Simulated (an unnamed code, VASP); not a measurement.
## AlN: VASP beside the unnamed code

One calculation is typed for both programs; each brings its own data sets. How far apart do they land? The cell is taken from a series of runs on this material, whose earlier steps may have relaxed, scaled, displaced or heated it; both programs get it as it stands.

Calculated with the unnamed code; plane waves, with VASP 6.6.1 beside it; HSE06.

**1. Starting point**

The structure is cubic, space group Fm-3m (No. 225). The conventional cell has a = 4.098 Å, b = 4.098 Å, c = 4.098 Å, α = 90.00°, β = 90.00°, γ = 90.00°. Nearest to Al lie 6 N at 2.05 Å. Nearest to N lie 6 Al at 2.05 Å. Farther neighbours and most contacts between anions are not listed.

Structure file:

```cif
data_structure
_symmetry_space_group_name_H-M 'P 1'
_symmetry_Int_Tables_number 1
_cell_length_a 2.8975
_cell_length_b 2.8975
_cell_length_c 2.8975
_cell_angle_alpha 60.000
_cell_angle_beta 60.000
_cell_angle_gamma 60.000
_cell_volume 17.20
loop_
_atom_site_label
_atom_site_type_symbol
_atom_site_fract_x
_atom_site_fract_y
_atom_site_fract_z
_atom_site_occupancy
Al1 Al 0.00000 0.00000 0.00000 1
N2 N 0.50000 0.50000 0.50000 1
```

**2. VASP: single point, HSE06**

With cell and atoms fixed, the geometry can't cause a difference; cores, projectors, grids and the points listed under the comparison can.

Lines of VASP's logs that name or quote its potential files are left out.

The run reads the wave functions of an earlier VASP run, which isn't shown here.

INCAR

```
SYSTEM = AlN
PREC = Accurate
ENCUT = 520
EDIFF = 1E-06
NELM = 100
ISMEAR = -1
SIGMA = 0.02
LREAL = .FALSE.
ALGO = Normal
LHFCALC = .TRUE.
AEXX = 0.25
GGA = PE
HFSCREEN = 0.208
LASPH = .TRUE.
NBANDS = 10
PRECFOCK = Fast
LORBIT = 11
LWAVE = .FALSE.
LCHARG = .FALSE.
KPAR = 8
ISIF = 2
```

POSCAR

```
AlN
1.0
    0.0000000000      2.0488668783      2.0488668783
    2.0488668783      0.0000000000      2.0488668783
    2.0488668783      2.0488668783      0.0000000000
Al N
1 1
Direct
    0.0000000000      0.0000000000      0.0000000000
    0.5000000000      0.5000000000      0.5000000000
```

KPOINTS

```
Automatic mesh
0
Gamma
8 8 8
0 0 0
```

PAW data sets: Al and N (PBE family, release 64).

Run with:

```bash
$ mpirun -np 8 vasp_std
```

Numbers of over 12 decimals in the logs are rounded to 6 here.

The log of the run:

```text
[banner, memory and clock lines left out]
running    8 mpi-ranks, on    1 nodes
 distrk:  each k-point on    1 cores,    8 groups
 distr:  one band on    1 cores,    1 groups

 POSCAR found type information on POSCAR AlN
 POSCAR found :  2 types and       2 ions
|                                                                             |
|           W    W    AA    RRRRR   N    N  II  N    N   GGGG   !!!           |
|           W    W   A  A   R    R  NN   N  II  NN   N  G    G  !!!           |
|           W    W  A    A  R    R  N N  N  II  N N  N  G       !!!           |
|           W WW W  AAAAAA  RRRRR   N  N N  II  N  N N  G  GGG   !            |
|           WW  WW  A    A  R   R   N   NN  II  N   NN  G    G                |
|           W    W  A    A  R    R  N    N  II  N    N   GGGG   !!!           |
|                                                                             |
|     For optimal performance we recommend to set                             |
|       NCORE = 2 up to number-of-cores-per-socket                            |
|     NCORE specifies how many cores store one orbital (NPAR=cpu/NCORE).      |
|     This setting can greatly improve the performance of VASP for DFT.       |
|     The default, NCORE=1 might be grossly inefficient on modern             |
|     multi-core architectures or massively parallel machines. Do your        |
|     Unfortunately you need to use the default for GW and RPA                |
|     calculations (for HF NCORE is supported but not extensively tested      |
|     yet).                                                                   |
|                                                                             |

 LDA part: xc-table for (Slater+PW92), standard interpolation
 found WAVECAR, reading the header
 POSCAR, INCAR and KPOINTS ok, starting setup
 FFT: planning ... GRIDC
 FFT: planning ... GRID_SOFT
 FFT: planning ... GRID
 reading WAVECAR
 the WAVECAR file was read successfully
 initial charge from wavefunction
 entering main loop
       N       E                     dE             d eps       ncg     rms          rms(c)
DAV:   1    -0.170991297197E+02   -0.17099E+02   -0.54006E-01   722   0.470E+00    0.765E+00
DAV:   2    -0.171013528085E+02   -0.22231E-02   -0.40239E-03   666   0.514E-01    0.492E+00
DAV:   3    -0.171007588082E+02    0.59400E-03   -0.14202E-04   652   0.106E-01    0.296E+00
DAV:   4    -0.171005406953E+02    0.21811E-03   -0.53443E-05   688   0.548E-02    0.173E+00
DAV:   5    -0.171004674061E+02    0.73289E-04   -0.18260E-05   654   0.336E-02    0.100E+00
DAV:   6    -0.171004408866E+02    0.26519E-04   -0.63536E-06   702   0.205E-02    0.580E-01
DAV:   7    -0.171004321534E+02    0.87332E-05   -0.21396E-06   604   0.123E-02    0.337E-01
DAV:   8    -0.171004289345E+02    0.32189E-05   -0.73861E-07   378   0.703E-03    0.197E-01
DAV:   9    -0.171004279190E+02    0.10156E-05   -0.32343E-07   322   0.468E-03    0.113E-01
DAV:  10    -0.171004276046E+02    0.31435E-06   -0.13461E-07   302   0.303E-03
   1 F= -.17100428E+02 E0= -.17100428E+02  d E =-.769853E-13
```

OUTCAR, selected parts (step 2):

```text
ion  position               nearest neighbor table
   1  0.000  0.000  0.000-   2 2.05   2 2.05   2 2.05   2 2.05   2 2.05   2 2.05
   2  0.500  0.500  0.500-   1 2.05   1 2.05   1 2.05   1 2.05   1 2.05   1 2.05

  LATTYP: Found a face centered cubic cell.
 ALAT       =     4.0977337566

 Subroutine GETGRP returns: Found 48 space group operations
 (whereof 48 operations were pure point group operations)

The static configuration has the point symmetry O_h .

 Found     29 irreducible k-points:

   k-points           NKPTS =     29   k-points in BZ     NKDIM =    512   number of bands    NBANDS=     10

   dimension x,y,z NGX =    24 NGY =   24 NGZ =   24
   dimension x,y,z NGXF=    48 NGYF=   48 NGZF=   48

   ENCUT  =  520.0 eV  38.22 Ry    6.18 a.u.   5.39  5.39  5.39*2*pi/ulx,y,z

   NELECT =       8.0000    total number of electrons

 k-points in reciprocal lattice and weights: Automatic mesh
   0.00000000  0.00000000  0.00000000       0.002
   0.12500000  0.00000000  0.00000000       0.016
   0.25000000  0.00000000  0.00000000       0.016
   0.37500000  0.00000000  0.00000000       0.016
   0.50000000  0.00000000  0.00000000       0.008
   0.12500000  0.12500000  0.00000000       0.012
   0.25000000  0.12500000  0.00000000       0.047
   0.37500000  0.12500000  0.00000000       0.047
   0.50000000  0.12500000  0.00000000       0.047
[...]
-0.37500000  0.50000000  0.12500000       0.023
  -0.25000000  0.50000000  0.25000000       0.012

  exchange ACFDT corr.  =         0.00000000  see jH, gK, PRB 81, 115126

 average (electrostatic) potential at core
       1 -65.9462       2 -52.4620

 E-fermi :   9.1108

 k-point     1 :       0.0000    0.0000    0.0000
  band No.  band energies     occupation
      1     -10.2398      2.00000
      2       8.6088      2.00000
      3       8.6088      2.00000
      4       8.6088      2.00000
      5      15.1830      0.00000
      6      22.2546      0.00000
      7      22.2546      0.00000
      8      22.2546      0.00000
      9      27.3259      0.00000
    ...

 k-point     2 :       0.1250    0.0000    0.0000
  band No.  band energies     occupation
      1      -9.9104      2.00000
      2       7.0190      2.00000
      3       8.4237      2.00000
      4       8.4237      2.00000
      5      16.1273      0.00000
      6      21.0530      0.00000
      7      22.6662      0.00000
      8      22.6662      0.00000
      9      25.9104      0.00000
    ...

 k-point     3 :       0.2500    0.0000    0.0000
  band No.  band energies     occupation
      1      -8.9763      2.00000
      2       4.0007      2.00000
      3       8.0191      2.00000
      4       8.0191      2.00000
      5      16.5967      0.00000
      6      21.1857      0.00000
      7      22.2783      0.00000
      8      22.2783      0.00000
      9      26.3176      0.00000
    ...

  Total       -1.3525161     -1.3525161     -1.3525161      0.0000000      0.0000000     -0.0000000
  in kB     -125.9742589   -125.9742589   -125.9742589      0.0000000      0.0000000     -0.0000000
  external PRESSURE =    -125.9742589 kB  Pullay stress =       0.0000000 kB

  energy-cutoff  :      520.00
  volume of cell :       17.20
      direct lattice vectors                 reciprocal lattice vectors
     0.000000000  2.048866878  2.048866878    -0.244037329  0.244037329  0.244037329
     2.048866878  0.000000000  2.048866878     0.244037329 -0.244037329  0.244037329
     2.048866878  2.048866878  0.000000000     0.244037329  0.244037329 -0.244037329

 POSITION                                       TOTAL-FORCE (eV/Angst)
 -----------------------------------------------------------------------------------
      0.00000      0.00000      0.00000         0.000000     -0.000000      0.000000
      2.04887      2.04887      2.04887        -0.000000      0.000000     -0.000000
 -----------------------------------------------------------------------------------
    total drift:                                0.000000      0.000000      0.000000

  FREE ENERGIE OF THE ION-ELECTRON SYSTEM (eV)
  ---------------------------------------------------
  free  energy   TOTEN  =       -17.1004276046 eV

  energy  without entropy=      -17.1004276046  energy(sigma->0) =      -17.10042760

 total charge
# of ion       s       p       d       tot
------------------------------------------
    1        0.351   0.394   0.000   0.745
    2        1.218   2.633   0.000   3.851
--------------------------------------------------
tot          1.569   3.027   0.000   4.596

[... 3 further parts left out ...]
```

The run ends at a pressure of -12.60 GPa.

**3. The unnamed code: single point, HSE06**

The unnamed code runs on its PAW soft_1 files.

The same cell, functional, mesh and smearing now go to the unnamed code.

input.yaml

```yaml
crystal:
  lattice:
    - [0.0, 2.0488668783, 2.0488668783]
    - [2.0488668783, 0.0, 2.0488668783]
    - [2.0488668783, 2.0488668783, 0.0]
  atoms:
    - { symbol: Al, position: [0.0, 0.0, 0.0] }
    - { symbol: "N", position: [0.5, 0.5, 0.5] }
kpoints:
  mp_grid: { grid: [8, 8, 8] }
scf:
  occupations: { method: fermi_dirac, width: 0.02 }
hamiltonian:
  xc: hse06
  pseudopotentials: { kind: paw, paw: { folder: soft_1 } }
basis:
  ecutwfc: 600
output:
  forces: true
  stress: true
```

Run with:

```bash
$ dft run input.yaml --threads 8 --pin off --max-ram 18432MiB --backend cpu --events-out ev --progress --plain --runs-dir out
```

The log of the run:

```text
Warning: output.stress: scf.convergence.dr2_threshold = 1e-7 eV (the SCF's general default) is looser than the 2e-10 eV advised for a printed stress (1e-10 eV for each atom of the cell: 2). What an SCF threshold leaves in a stress goes as its square root, and in the free energy as the threshold itself, and one threshold admits the most on a small cell: [figures from the program's tests cut] Set scf.convergence.dr2_threshold to 2e-10 eV or tighter. The threshold is an SCF's pass mark: one that does not reach it within its budget of iterations ends unconverged, or closes short of it on a stop that the run arms, and scf.convergence.dr2_threshold's page says what that costs each kind of run
Warning: output.stress: scf.exx.energy_threshold = 1e-6 eV is looser than the 2e-8 eV advised for a stress under a hybrid functional (1e-8 eV for each atom of the cell: 2). Every SCF of the exchange loop can meet its threshold on dr2 while the loop round them stops early: no threshold on dr2 bounds what that leaves in the stress. Set scf.exx.energy_threshold to 2e-8 eV or tighter. The threshold is the loop's pass mark: a loop that does not reach it within its budget of cycles ends unconverged, and scf.exx.energy_threshold's page has the law
Engine: dft, aarch64-unknown-linux-gnu
Pseudopotentials: kind: paw
Pseudopotential: Al, paw, valence charge 3, recommended cutoff 420 eV (normal), soft_1/Al.paw
Pseudopotential: N, paw, valence charge 5, recommended cutoff 420 eV (normal), soft_1/N.paw
Functional definition: HSE06
  parameter a = 0.25
  parameter omega = 0.11/bohr
  exchange = pbe_x - a*pbe_x_sr(omega) + a*exact_x_sr(omega)
  correlation = pbe_c
Crystal: 2 atoms, lattice volume = 17.202 Å³
Basis set: ecut = 600 eV, 537 PW (Γ), exchange–correlation on 48×48×48 points (8 copies of the dense FFT grid, shifted against one another)
Bands: 8, of which v1, the nominal top of the filled ones, is band 4 counted from 1 (3 counted from 0)
Symmetry: 48 space group operations
Space group: Fm-3m (ITA 225), of the structure as read, at distance tolerance 2.6e-5 Å
k-points: 29 of 512
Non-local potential: Al, projectors of the file, l = 0: 2, l = 1: 2, l = 2: 1
Non-local potential: N, projectors of the file, l = 0: 2, l = 1: 2, l = 2: 1
PAW form: soft (Blöchl's): semilocal exchange-correlation on the pseudo side does not see the compensation charge
PAW frozen core: Al, regenerated for the run's functional, and the local potential with it (the file was generated under x = pbe(κ = 0.804, μ = 0.219515), c = pbe(β = 0.066725))
PAW frozen core: N, regenerated for the run's functional, and the local potential with it (the file was generated under x = pbe(κ = 0.804, μ = 0.219515), c = pbe(β = 0.066725))
PAW one-centre angular grid: Al, 110 points (default); XC on 64 Gauss nodes
PAW one-centre angular grid: N, 110 points (default); XC on 64 Gauss nodes
Initial density: superposition of atomic densities (chi_scale 0.1, normalization cell, long waves kept (reshape's long-wave potential 0.00 eV rms))
Initial wavefunctions: pseudopotential atomic-orbital guess
Functional: x = pbe(κ = 0.804, μ = 0.219515), c = pbe(β = 0.066725), warm-up for x = pbe(κ = 0.804, μ = 0.219515) + 0.25 (exact − pbe) at short range (hse, ω = 0.207870 Å⁻¹), c = pbe(β = 0.066725); HSE06 as pw.x's `hse` composes it (authors' and Libxc's form: `xc: wpbeh`)
SCF iter   1: F=—  HF=-924.908656 eV  |F-HF|=—  |Δ(HF+E_count)|=         —  Δρ=1.28e-1  dr2=3.24e0  ethr=1.00e-1  ⟨swp⟩=4.4  Hψ=782  notcnv=0
preconditioner: auto → none  [insulator: Δε(μ)=5.932 eV  Ē_g=17.176 eV  σ=0.020 eV  W_gap=1.00  n_scr=0 (ndim 8)  ℏωp=25.3 eV  f_vac=0.000  D(μ)=0.00/eV (n_scr^D=0)]
SCF iter   2: F=—  HF=-924.033273 eV  |F-HF|=—  |Δ(HF+E_count)|=   8.75e-1  Δρ=6.43e-2  dr2=3.89e-1  ethr=4.05e-2  ⟨swp⟩=3.1  Hψ=585  notcnv=0
iter 3 solved again at ethr=4.74e-4 eV; its pass at ethr=4.86e-3 eV (dr2=3.79e-2 eV) is discarded
SCF iter   3: F=—  HF=-923.925151 eV  |F-HF|=—  |Δ(HF+E_count)|=   1.08e-1  Δρ=2.17e-2  dr2=3.83e-2  ethr=4.74e-4  ⟨swp⟩=2.8  Hψ=1009  notcnv=0  defer=2
SCF iter   4: F=-923.917229 eV  HF=-923.917568 eV  |F-HF|=3.39e-4  |Δ(HF+E_count)|=   7.58e-3  Δρ=2.31e-3  dr2=4.29e-4  ethr=4.74e-4  ⟨swp⟩=2.1  Hψ=467  notcnv=0  defer=1
SCF 1 stopped early in 4 iterations: F = -923.917229 eV  dr2 = 4.29e-4
  greatest PAW one-centre occupation: 0.785 electrons in one spin orbital (limit 2), on the N atom at site 1 (counted from 0), in its partial waves of l = 0
Initial density: handed on by an earlier stage of this run
Initial wavefunctions: those handed on with the density
Functional: x = pbe(κ = 0.804, μ = 0.219515) + 0.25 (exact − pbe) at short range (hse, ω = 0.207870 Å⁻¹), c = pbe(β = 0.066725); HSE06 as pw.x's `hse` composes it (authors' and Libxc's form: `xc: wpbeh`)
Exchange kernel: α = 0.2500, screened, ω = 0.2079 Å⁻¹, Wigner–Seitz truncation, v(0) = 1046.4440 eV·Å³, q-mesh 8×8×8, nearest image of the exchange supercell L = 23.18 Å, pair-density grid 15×15×15, without the augmentation charges, whose exchange is taken in its separable form by FFT convolution over the k-point mesh (sized by the pseudopotential files, 20×20×20 at the most), smooth part of the exact exchange by density-matrix convolution
Frozen-core exchange: fock
SCF iter   1: F=—  HF=-924.395579 eV  |F-HF|=—  |Δ(HF+E_count)|=         —  Δρ=5.41e-3  dr2=3.50e-3  ethr=5.36e-5  ⟨swp⟩=5.1  Hψ=945  notcnv=0
preconditioner: auto → none  [insulator: Δε(μ)=5.628 eV  Ē_g=18.597 eV  σ=0.020 eV  W_gap=1.00  n_scr=0 (ndim 8)  ℏωp=25.3 eV  f_vac=0.000  D(μ)=0.00/eV (n_scr^D=0)]
SCF iter   2: F=—  HF=-924.394112 eV  |F-HF|=—  |Δ(HF+E_count)|=   1.47e-3  Δρ=6.63e-4  dr2=2.44e-4  ethr=3.98e-5  ⟨swp⟩=2.0  Hψ=464  notcnv=0
SCF iter   3: F=—  HF=-924.396446 eV  |F-HF|=—  |Δ(HF+E_count)|=   2.33e-3  Δρ=1.20e-3  dr2=9.54e-5  ethr=5.82e-7  ⟨swp⟩=4.0  Hψ=727  notcnv=0
SCF iter   4: F=—  HF=-924.396409 eV  |F-HF|=—  |Δ(HF+E_count)|=   3.76e-5  Δρ=1.52e-4  dr2=3.09e-6  ethr=5.82e-7  ⟨swp⟩=3.0  Hψ=410  notcnv=0
SCF iter   5: F=-924.396408 eV  HF=-924.396409 eV  |F-HF|=4.82e-7  |Δ(HF+E_count)|=   1.45e-7  Δρ=7.72e-5  dr2=1.78e-6  ethr=2.33e-8  ⟨swp⟩=3.7  Hψ=504  notcnv=0
SCF 2 stopped early in 5 iterations: F = -924.396408 eV  dr2 = 1.78e-6
  greatest PAW one-centre occupation: 0.786 electrons in one spin orbital (limit 2), on the N atom at site 1 (counted from 0), in its partial waves of l = 0
hybrid outer 1: dexx = +2.684e-3 eV, tail = 5.71e-6 eV
Exchange kernel: α = 0.2500, screened, ω = 0.2079 Å⁻¹, Wigner–Seitz truncation, v(0) = 1046.4440 eV·Å³, q-mesh 8×8×8, nearest image of the exchange supercell L = 23.18 Å, pair-density grid 15×15×15, without the augmentation charges, whose exchange is taken in its separable form by FFT convolution over the k-point mesh (sized by the pseudopotential files, 20×20×20 at the most), smooth part of the exact exchange by density-matrix convolution
Frozen-core exchange: fock
SCF iter   1: F=—  HF=-924.396409 eV  |F-HF|=—  |Δ(HF+E_count)|=         —  Δρ=5.58e-5  dr2=2.83e-7  ethr=3.57e-7  ⟨swp⟩=3.7  Hψ=614  notcnv=0
preconditioner: auto → none  [insulator: Δε(μ)=5.618 eV  Ē_g=18.588 eV  σ=0.020 eV  W_gap=1.00  n_scr=0 (ndim 8)  ℏωp=25.3 eV  f_vac=0.000  D(μ)=0.00/eV (n_scr^D=0)]
SCF iter   2: F=—  HF=-924.396409 eV  |F-HF|=—  |Δ(HF+E_count)|=   5.11e-8  Δρ=6.34e-6  dr2=1.32e-8  ethr=3.34e-9  ⟨swp⟩=3.3  Hψ=468  notcnv=0
SCF iter   3: F=—  HF=-924.396409 eV  |F-HF|=—  |Δ(HF+E_count)|=   1.52e-7  Δρ=1.13e-5  dr2=1.56e-8  ethr=3.66e-11  ⟨swp⟩=4.1  Hψ=708  notcnv=0
SCF iter   4: F=-924.396409 eV  HF=-924.396409 eV  |F-HF|=1.46e-11  |Δ(HF+E_count)|=   5.56e-9  Δρ=3.95e-7  dr2=8.68e-11  ethr=3.66e-11  ⟨swp⟩=3.1  Hψ=458  notcnv=0
SCF 3 converged in 4 iterations: F = -924.396409 eV  dr2 = 8.68e-11
  Residual-converged pass: ⟨swp⟩=2.9  Hψ=388  notcnv=0  max |occ|·‖R‖ = 1.9e-6 eV (tolerance 2.4e-6 eV)  dr2=8.59e-11  dr2_onsite=3.75e-12  max |Δocc| = 0.0e0
hybrid outer 2: dexx = +1.758e-7 eV, tail = 7.58e-10 eV, Δε = 5.81e-4 eV (about 7.14e-6 eV left of the loop's levels)
hybrid SCF converged: 2 outer / 9 inner (+4 warm-up), last move |dexx| = 1.76e-7 eV, tail = 7.58e-10 eV
Stability not checked: this state was not tested for a lower state beside it, because the functional holds exact exchange (a hybrid, or Hartree-Fock), whose exchange loop this test does not read (fock_operator; see scf.lower_state_search)
Free energy (F): -924.396409 eV
Frozen-core exchange: fock
Harris-Foulkes:  -924.396409 eV  (|F-HF|=1.46e-11)
Internal energy: -924.396409 eV  (E = F + TS)
E sigma→0 (E₀):  -924.396409 eV
Fermi energy:    12.629394 eV
--- Per-component energies (eV) ---
  E_band       = 24.120285
  E_kinetic    = 158.665985
  E_local      = -159.146503  (includes V_loc(G=0)·N_el)
  E_nonlocal   = 42.025083
  E_hartree    = 62.907395
  E_xc         = -81.053023
  E_vxc        = -87.119406  (∫ρ·V_xc dr)
  E_exx        = -18.004313  (= α·E_x^exact, valence–valence)
  E_paw        = -598.388936  (= ΣΔE_a)
  E_vpaw       = -20.111056  (= ΣTr[D̂ρ^β])
  E_aug_tail   = 0.000019  (compensation charges beyond the density's cutoff)
  E_ewald      = -331.335121
  E_core_change = -0.066995  (= ΣΔE_core)
  E_smearing   = -0.000000  (= −TS)
  E_closure    = 0.000000  (closes the sum)
  Σ components = -924.396409   (vs F -924.396409, Δ=0.00e0)
--- Forces (eV/Å), atoms counted from 1 ---
  atom   1  Al    -0.00000000    -0.00000000    -0.00000000
  atom   2  N      0.00000000    -0.00000000    -0.00000000
  max |Σ_I F_I| component: 1.20e-29 eV/Å
--- Stress (GPa, compression-positive) ---
      -12.809478       0.000000       0.000000
        0.000000     -12.809478       0.000000
       -0.000000       0.000000     -12.809478
  P = ⅓ Tr σ = -12.8095 GPa (-128.095 kbar)
--- Band table (eV; the first three rows and the last of 29) ---
  k-point 0: bands = ["-8.9903", "9.8200", "9.8200", "9.8200", "16.4049"]
  k-point 1: bands = ["-8.6630", "8.2331", "9.6306", "9.6306", "17.3453"]
  k-point 2: bands = ["-7.7358", "5.2215", "9.2171", "9.2171", "17.8050"]
  k-point 28: bands = ["-4.5793", "3.8839", "3.8839", "5.7576", "19.1132"]
  guard bands above this table: 3 of the run's 8 bands. The solve was not asked for them (output.publish_guard_bands: true or output.eigenvalues: true publishes all)
```

Together with a second run for the bands (not shown), it took 2 min on 8 threads of Arm Neoverse V1, shared host.

In the SCF lines HF is the Harris–Foulkes energy and dr2 the Hartree energy of the density residual, in eV; the loop may stop once dr2 is under the threshold and the program's other checks hold. Hψ counts applications of the Hamiltonian.

The run ends at a pressure of -12.81 GPa.

**4. Differences**

Known differences besides the potentials themselves: exact exchange at q = 0 is treated differently, which shows on coarse meshes; VASP keeps PBE cores, the unnamed code makes them for the functional; the cutoff is 600 eV in the unnamed code and 520 eV in VASP; VASP takes a coarser grid for exact exchange (PRECFOCK = Fast). Total energies have different zeros and are not compared.

Both answers:

```
              quantity  unnamed   VASP  difference
        pressure (GPa)  -12.81  -12.60       -0.21
gap on the k mesh (eV)   5.619   5.553      +0.066
```

A gap on the mesh is an upper bound, since the band edges may lie between its points.

**5. Summary of results**

| Quantity | Value |
| --- | --- |
| difference in gap on the k mesh (single point, HSE06) | 0.066 eV |

**Reading.** The difference in gap on the k mesh is 0.066 eV (single point, HSE06), within the 0.08 eV picked in this series as the mark of a large difference. How closely two codes agree says nothing of how well the functional describes the real material.

[Lines on the potential files, build, host, timing and source positions are cut from VASP's logs without a mark.]

[Logs are printed without paths, hosts, clocks, repeated set-up lines and the standing remarks that a program may print on its own settings, such as how far it seeks lower states.]

[Hosts, paths, dates, database ids (printed as entryN), source tags and the programs' standing remarks are cut or masked in the printed files.]

[VASP runs that did not converge can be left out without a line of their own.]
